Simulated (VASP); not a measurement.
# SnIClF₂: constrained RPA: how the levels kept from screening move one pair's Coulomb integrals

SnIClF₂, molecule in box, 5 atoms in the cell. PBE, constrained RPA for the effective Coulomb interaction; PAW potentials F_GW, Sn_d_GW, Cl_GW, I_GW (PBE set).

Room added around the molecule (Å): 8; Target states: HOMO and LUMO; Empty bands asked for: 424; Cutoff of the response function (eV): 80.

## Input

INCAR.step1:
```
SYSTEM = SnIClF2
ALGO = Normal
EDIFF = 1E-7
ENCUT = 490
GGA = PE
ISMEAR = -1
LASPH = .TRUE.
LCHARG = .FALSE.
LWAVE = .TRUE.
NELM = 150
PREC = Accurate
SIGMA = 0.02
```

INCAR.step2, as INCAR.step1 but for:
```
- NELM = 150
+ LOPTICS = .TRUE.
+ NBANDS = 445
+ NELM = 40
+ NELMIN = 12
```

INCAR.step3:
```
SYSTEM = SnIClF2
ALGO = CRPA
ENCUT = 490
ENCUTGW = 80
GGA = PE
ISMEAR = -1
LASPH = .TRUE.
LCHARG = .FALSE.
LOCALIZED_BASIS = BLOCH
LWAVE = .FALSE.
NBANDS = 448
NTARGET_STATES = 21 22
PREC = Accurate
PRECFOCK = Fast
SIGMA = 0.02
```

INCAR.step4, as INCAR.step3 but for:
```
+ NCRPA_BANDS = 21 22
```

INCAR.step5 to INCAR.step6 change the same tag again: NCRPA_BANDS = 20 21 22 23, 19 20 21 22 23 24.

KPOINTS:
```
k-points
0
Gamma
  1 1 1
```

POSCAR:
```
SnIClF2
1.0
   11.3600000000      0.0000000000      0.0000000000
    0.0000000000     11.5400000000      0.0000000000
    0.0000000000      0.0000000000     10.7600000000
F Sn Cl I
2 1 1 1
Direct
    0.5115096800      0.4072400400      0.6282527900
    0.6479181300      0.3479072900      0.3997490800
    0.5150308200      0.4326559900      0.4545074400
    0.3520818700      0.3467374400      0.3717472100
    0.5400660200      0.6532625600      0.4052788100
```

Commands (each step's output is kept before the next begins):
```
cat potpaw_PBE.64/F_GW/POTCAR potpaw_PBE.64/Sn_d_GW/POTCAR potpaw_PBE.64/Cl_GW/POTCAR potpaw_PBE.64/I_GW/POTCAR > POTCAR
cp INCAR.step1 INCAR
mpirun -np 4 vasp_std > vasp.out
cp INCAR.step2 INCAR
mpirun -np 4 vasp_std > vasp.out
cp INCAR.step3 INCAR
mpirun -np 4 vasp_std > vasp.out
rm WFULL*.tmp
cp INCAR.step4 INCAR
mpirun -np 4 vasp_std > vasp.out
rm WFULL*.tmp
cp INCAR.step5 INCAR
mpirun -np 4 vasp_std > vasp.out
rm WFULL*.tmp
cp INCAR.step6 INCAR
mpirun -np 4 vasp_std > vasp.out
```

## Result

- Smallest screened Coulomb mean in the table (eV): 5.95
- Largest (eV): 6.02

The same integrals with different levels kept from screening:

| Transitions left out of the screening | Number of target states | Screened Coulomb mean (eV) | Screened exchange between states (eV) | Bare exchange between states (eV) |
|---|---|---|---|---|
| nothing | 2 | 5.95 | 0.14 | 0.24 |
| HOMO and LUMO (bands 21 to 22) | 2 | 5.95 | 0.16 | 0.24 |
| HOMO-1 to LUMO+1 (bands 20 to 23) | 2 | 5.96 | 0.16 | 0.24 |
| HOMO-2 to LUMO+2 (bands 19 to 24) | 2 | 6.02 | 0.16 | 0.24 |

Target levels:

| Band | Energy (eV) | Occupation |
|---|---|---|
| 21 | -6.98 | 1.00 |
| 22 | -3.54 | 0.00 |

Limits: another level lies only 0.02 eV from the targets, so small changes of the settings can swap it in.

VASP 6.6.1 took 260 s on 4 cores (Intel Xeon 6975P-C (Granite Rapids)), a shared host.
